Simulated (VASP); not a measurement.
# AlZn (P6_3/mmc) in VASP: reference runs

Reference runs on AlZn: the cell as given and a disturbed copy, then over a range of volumes.

All numbers are computed with VASP 6.6.1; they aren't measurements. Logs are shortened: lines on timing, memory, paths and dates and some standing lists are left out, and cuts for length are marked.

### 1 The structure

The structure is hexagonal, space group P6_3/mmc (No. 194). Conventional cell: a = 4.073 Å, b = 4.073 Å, c = 4.916 Å, α = 90.00°, β = 90.00°, γ = 120.00°. Around Al (site symmetry -6m2) lie 6 Zn at 2.65 Å. Zn (site symmetry -3m) is surrounded by 2 Zn at 2.46 Å and 6 Al at 2.65 Å.

The cell was built by a generator and needn't be a form met in nature.

### 2 Single point, PBE

INCAR reads:

```
SYSTEM = AlZn
ALGO     = Normal         ! electronic algorithm
EDIFF    = 1E-7           ! SCF threshold, eV
ENCUT    = 520            ! plane-wave cutoff, eV
GGA      = PE             ! functional
ISIF     = 2              ! what is computed and relaxed
ISMEAR   = -1             ! smearing method
LASPH    = .TRUE.         ! aspherical terms in the spheres
LCHARG   = .FALSE.        ! write CHGCAR
LREAL    = .FALSE.        ! projectors in reciprocal space
LWAVE    = .FALSE.        ! write WAVECAR
NBANDS   = 23             ! bands
NELM     = 80             ! most SCF steps
PREC     = Accurate       ! precision mode
SIGMA    = 0.05           ! smearing width, eV
```

KPOINTS reads:

```
k-points
0
G
  8 8 6
  0 0 0
```

POSCAR reads:

```
AlZn
1.0
    4.0729700000      0.0000000000      0.0000000000
   -2.0364800000      3.5272900000      0.0000000000
    0.0000000000      0.0000000000      4.9161200000
Al Zn
2 2
Direct
    0.3333300000      0.6666700000      0.2500000000
    0.6666700000      0.3333300000      0.7500000000
    0.0000000000      0.0000000000      0.0000000000
    0.0000000000      0.0000000000      0.5000000000
```

Potentials or basis: VASP PAW PBE potentials, release 64 (Al, Zn).

Launch:

```console
> cat potpaw_PBE.64/Al/POTCAR potpaw_PBE.64/Zn/POTCAR > POTCAR
> mpirun -np 1 vasp_std > vasp.out
```

OUTCAR:

```text
SYSTEM = AlZn
   EDIFF = 1E-7
   ENCUT = 520
   GGA = PE
   ISIF = 2
   ISMEAR = -1
   LASPH = .TRUE.
   LREAL = .FALSE.
   NELM = 80
   PREC = Accurate

 ion  position               nearest neighbor table
   1  0.333  0.667  0.250-   3 2.65   4 2.65   3 2.65   4 2.65   3 2.65   4 2.65
   2  0.667  0.333  0.750-   3 2.65   4 2.65   3 2.65   4 2.65   3 2.65   4 2.65
   3  0.000  0.000  0.000-   4 2.46   4 2.46   1 2.65   2 2.65   1 2.65   2 2.65   2 2.65   1 2.65

   4  0.000  0.000  0.500-   3 2.46   3 2.46   1 2.65   2 2.65   1 2.65   2 2.65   2 2.65   1 2.65

  LATTYP: Found a hexagonal cell.
 ALAT       =     4.0729700000
 C/A-ratio  =     1.2070111000

  Lattice vectors:

 A1 = (   4.0729700000,   0.0000000000,   0.0000000000)
 A2 = (  -2.0364800000,   3.5272900000,   0.0000000000)
 A3 = (   0.0000000000,   0.0000000000,   4.9161200000)

Analysis of symmetry for initial positions (statically):
=====================================================================
 Subroutine PRICEL returns:
 Original cell was already a primitive cell.

 Routine SETGRP: Setting up the symmetry group for a
 hexagonal supercell.

 Subroutine GETGRP returns: Found  8 space group operations
 (whereof  4 operations were pure point group operations)
 out of a pool of 24 trial point group operations.

The static configuration has the point symmetry C_2h.
 The point group associated with its full space group is D_2h.

Analysis of symmetry for dynamics (positions and initial velocities):
=====================================================================
 Subroutine PRICEL returns:
 Original cell was already a primitive cell.

 Routine SETGRP: Setting up the symmetry group for a
 hexagonal supercell.

 Subroutine GETGRP returns: Found  8 space group operations
 (whereof  4 operations were pure point group operations)
 out of a pool of 24 trial point group operations.

The dynamic configuration has the point symmetry C_2h.
 The point group associated with its full space group is D_2h.

 Subroutine INISYM returns: Found  8 space group operations
 (whereof  4 operations are pure point group operations),
 and found     1 'primitive' translations

----------------------------------------------------------------------------------------

                                     Primitive cell

  volume of cell :      70.6277

  direct lattice vectors                    reciprocal lattice vectors
     4.072970000  0.000000000  0.000000000     0.245521082  0.141751535  0.000000000
    -2.036480000  3.527290000  0.000000000     0.000000000  0.283503766  0.000000000
     0.000000000  0.000000000  4.916120000     0.000000000  0.000000000  0.203412447

  length of vectors
     4.072970000  4.072962747  4.916120000     0.283503261  0.283503766  0.203412447

  position of ions in fractional coordinates (direct lattice)
     0.333330000  0.666670000  0.250000000
     0.666670000  0.333330000  0.750000000
     0.000000000  0.000000000  0.000000000
     0.000000000  0.000000000  0.500000000

  ion indices of the primitive-cell ions
   primitive index   ion index
                 1           1
                 2           2
                 3           3
                 4           4

----------------------------------------------------------------------------------------

 KPOINTS: k-points

Automatic generation of k-mesh.
 Grid dimensions read from file:
 generate k-points for:    8    8    6

 Generating k-lattice:

  Cartesian coordinates                     Fractional coordinates (reciprocal lattice)
     0.030690135  0.017718942  0.000000000     0.125000000  0.000000000  0.000000000
     0.000000000  0.035437971  0.000000000     0.000000000  0.125000000  0.000000000
     0.000000000  0.000000000  0.033902075     0.000000000  0.000000000  0.166666667

  Length of vectors
     0.035437908  0.035437971  0.033902075

  Shift w.r.t. Gamma in fractional coordinates (k-lattice)
     0.000000000  0.000000000  0.000000000

 Subroutine IBZKPT returns following result:
 ===========================================

 Found     84 irreducible k-points:

 Following reciprocal coordinates:
            Coordinates               Weight
  0.000000  0.000000  0.000000      1.000000
  0.125000  0.000000  0.000000      4.000000
 -0.125000  0.125000  0.000000      2.000000
  0.250000  0.000000  0.000000      4.000000
 -0.250000  0.250000  0.000000      2.000000
  0.375000  0.000000  0.000000      4.000000
[... 16 lines left out ...]
  0.125000  0.000000  0.166667      8.000000
 -0.125000  0.125000  0.166667      4.000000
 [... further k-points ...]
   k-points           NKPTS =     84   k-points in BZ     NKDIM =     84   number of bands    NBANDS=     23
   number of dos      NEDOS =    301   number of ions     NIONS =      4
   total plane-waves  NPLWV =  36000
   dimension x,y,z NGX =    30 NGY =   30 NGZ =   40
   dimension x,y,z NGXF=    60 NGYF=   60 NGZF=   80
   ions per type =               2   2
   NGX,Y,Z   is equivalent  to a cutoff of  12.25, 12.25, 13.53 a.u.
   NGXF,Y,Z  is equivalent  to a cutoff of  24.49, 24.49, 27.05 a.u.
 SYSTEM =  AlZn
   PREC   = accura    normal or accurate (medium, high low for compatibility)
   ISTART =      0    job   : 0-new  1-cont  2-samecut
   ICHARG =      2    charge: 1-file 2-atom 10-const
   ISPIN  =      1    spin polarized calculation?
   LNONCOLLINEAR =      F non collinear calculations
   LSORBIT =      F    spin-orbit coupling
   LASPH  =      T    aspherical Exc in radial PAW
   ENCUT  =  520.0 eV  38.22 Ry    6.18 a.u.   7.57  7.57  9.14*2*pi/ulx,y,z
   NELM   =     80;   NELMIN=  2; NELMDL= -5     # of ELM steps
   EDIFF  = 0.1E-06   stopping-criterion for ELM
   LREAL  =      F    real-space projection
   EDIFFG = 0.1E-05   stopping-criterion for IOM
   NSW    =      0    number of steps for IOM
   IBRION =     -1    ionic relax: 0-MD 1-quasi-New 2-CG
   NFREE  =      0    steps in history (QN), initial steepest desc. (CG)
   ISIF   =      2    stress and relaxation
   ISYM   =      2    0-nonsym 1-usesym 2-fastsym
   POTIM  = 0.5000    time-step for ionic-motion
   TEBEG  =    0.0;   TEEND  =   0.0 temperature during run
   PSTRESS=    0.0 pullay stress
   NELECT =      30.0000    total number of electrons
   NUPDOWN=      -1.0000    fix difference up-down
   EMIN   =  10.00;   EMAX   =-10.00  energy-range for DOS
   EFERMI =   0.00;   METHOD = LEGACY
   ISMEAR =    -1;   SIGMA  =   0.05  broadening in eV -4-tet -1-fermi 0-gaus
   EFERMI_NEDOS =   21; number of points for ismear=-14 and -15
   IALGO  =     38    algorithm
   IMIX   =      4    mixing-type and parameters
     AMIX     =   0.40;   BMIX     =  1.00
     AMIX_MAG =   1.60;   BMIX_MAG =  1.00
  volume/ion in A,a.u.               =      17.66       119.15
  Fermi-wavevector in a.u.,A,eV,Ry     =   1.230619  2.325533 20.604979  1.514423
  Thomas-Fermi vector in A             =   2.365461
   LORBIT       =      0    0 simple, 1 ext, 2 COOP (PROOUT), +10 PAW based schemes
   GGA     = PE    functional components
   LHFCALC =     F    Hartree Fock is set to
   AEXX    =    0.0000 exact exchange contribution
   IVDW    =     0    specifies the selected vdW correction
   LEPSILON=     F    determine dielectric tensor
   LRPA    =     F    only Hartree local field effects (RPA)
 non-spin polarized calculation
  energy-cutoff  :      520.00
  volume of cell :       70.63
 maximum number of plane-waves:      1920
   NGX = 15   NGY = 15   NGZ = 19

 number of electron      30.0000040 magnetization

 Free energy of the ion-electron system (eV)
  ---------------------------------------------------
  ext. energy  EPLUGINS =         0.00000000
  ---------------------------------------------------
  free energy    TOTEN  =        -9.24227665 eV

  energy without entropy =       -9.22945493  energy(sigma->0) =       -9.23586579

 E-fermi :   4.6052     XC(G=0): -10.2777

 val. band max:        4.5947499469   @ k =  -0.1250   0.1250   0.0000
 cond. band min:       4.6137433505   @ k =   0.3750   0.2500   0.0000
 fundamental gap:      0.0189934036
 Fermi energy:         4.6051617619

 k-point     1 :       0.0000    0.0000    0.0000
  band No.  band energies     occupation
      1      -5.5016      2.00000
      2      -3.8270      2.00000
      3      -3.5546      2.00000
      4      -3.5546      2.00000
      5      -3.2469      2.00000
      6      -3.2469      2.00000
[... 15 lines left out ...]
     22      11.6868      0.00000
     23      12.1790      0.00000

 k-point     2 :       0.1250    0.0000    0.0000
  band No.  band energies     occupation
      1      -5.3279      2.00000
      2      -3.8149      2.00000
      3      -3.5854      2.00000
      4      -3.5560      2.00000
      5      -3.2575      2.00000
      6      -3.2295      2.00000
[... 15 lines left out ...]
     22      10.7987      0.00000
     23      11.3153      0.00000

 k-point     3 :      -0.1250    0.1250    0.0000
  band No.  band energies     occupation
      1      -5.3279      2.00000
      2      -3.8149      2.00000
      3      -3.5854      2.00000
      4      -3.5560      2.00000
      5      -3.2575      2.00000
      6      -3.2295      2.00000
[... 15 lines left out ...]
     22      10.7987      0.00000
     23      11.3152      0.00000
[... 495 lines left out ...]
 k-point    23 :       0.1250    0.0000    0.1667
  band No.  band energies     occupation
      1      -5.1465      2.00000
      2      -3.7467      2.00000
      3      -3.5451      2.00000
      4      -3.5105      2.00000
      5      -3.2403      2.00000
      6      -3.2139      2.00000
[... 15 lines left out ...]
     22      10.4665      0.00000
     23      12.0531      0.00000

 k-point    24 :      -0.1250    0.1250    0.1667
  band No.  band energies     occupation
      1      -5.1465      2.00000
      2      -3.7467      2.00000
      3      -3.5451      2.00000
      4      -3.5104      2.00000
      5      -3.2403      2.00000
      6      -3.2139      2.00000
[... 15 lines left out ...]
     22      10.4666      0.00000
     23      12.0545      0.00000

 [... further k-points ...]

------------------------ aborting loop because EDIFF is reached ----------------------------------------

  FORCE on cell =-STRESS in cart. coord.  units (eV):
  Direction    XX          YY          ZZ          XY          YZ          ZX
  --------------------------------------------------------------------------------------
  -------------------------------------------------------------------------------------
  Total        0.0262369      0.0259323      0.4782261     -0.0002637      0.0000000      0.0000000
  in kB        0.5951794      0.5882699     10.8484830     -0.0059814      0.0000000      0.0000000
  external PRESSURE =       4.0106441 kB  Pullay stress =       0.0000000 kB

 VOLUME and BASIS-vectors are now :
 -----------------------------------------------------------------------------
  energy-cutoff  :      520.00
  volume of cell :       70.63
      direct lattice vectors                 reciprocal lattice vectors
     4.072970000  0.000000000  0.000000000     0.245521082  0.141751535  0.000000000
    -2.036480000  3.527290000  0.000000000     0.000000000  0.283503766  0.000000000
     0.000000000  0.000000000  4.916120000     0.000000000  0.000000000  0.203412447

 POSITION                                       TOTAL-FORCE (eV/Angst)
 -----------------------------------------------------------------------------------
     -0.00002      2.35154      1.22903         0.000077     -0.000045      0.000000
      2.03651      1.17575      3.68709        -0.000077      0.000045      0.000000
      0.00000      0.00000      0.00000         0.000000      0.000000      0.000000
      0.00000      0.00000      2.45806         0.000000      0.000000      0.000000
 -----------------------------------------------------------------------------------
    total drift:                                0.000000     -0.000000     -0.000000

  FREE ENERGIE OF THE ION-ELECTRON SYSTEM (eV)
  ---------------------------------------------------
  free  energy   TOTEN  =        -9.2422766460 eV

  energy  without entropy=       -9.2294549349  energy(sigma->0) =       -9.23586579
```

Wall time 56 s (1 thread of Intel Xeon Platinum 8559C (Emerald Rapids), shared host); peak memory 0.25 GiB.

What came out:

```yaml
Free_energy: -9.2423 eV
Pressure: 0.4 GPa
Band_gap_on_the_k_mesh: none (metal or under the smearing width)
```

Levels at points of the mesh, in eV from the Fermi level:
```tsv
k point	band 12	band 13	band 14	band 15	band 16	band 17	band 18	band 19
(0.00, 0.00, 0.00)	-4.10	-3.17	0.63	0.63	2.47	2.47	3.41	3.99
(0.50, 0.00, 0.00)	-6.61	-1.83	-1.64	-0.97	-0.53	-0.40	2.13	4.29
(0.50, 0.50, 0.00)	-6.61	-1.83	-1.64	-0.97	-0.53	-0.40	2.13	4.29
(0.00, 0.00, 0.50)	-7.69	2.24	2.24	2.24	2.24	3.23	3.23	4.31
(0.50, 0.00, 0.50)	-5.89	-4.66	-4.66	0.11	0.11	1.69	1.69	6.72
(0.50, 0.50, 0.50)	-5.89	-4.66	-4.66	0.11	0.11	1.69	1.69	6.72
```

[end of part 1 of 3]
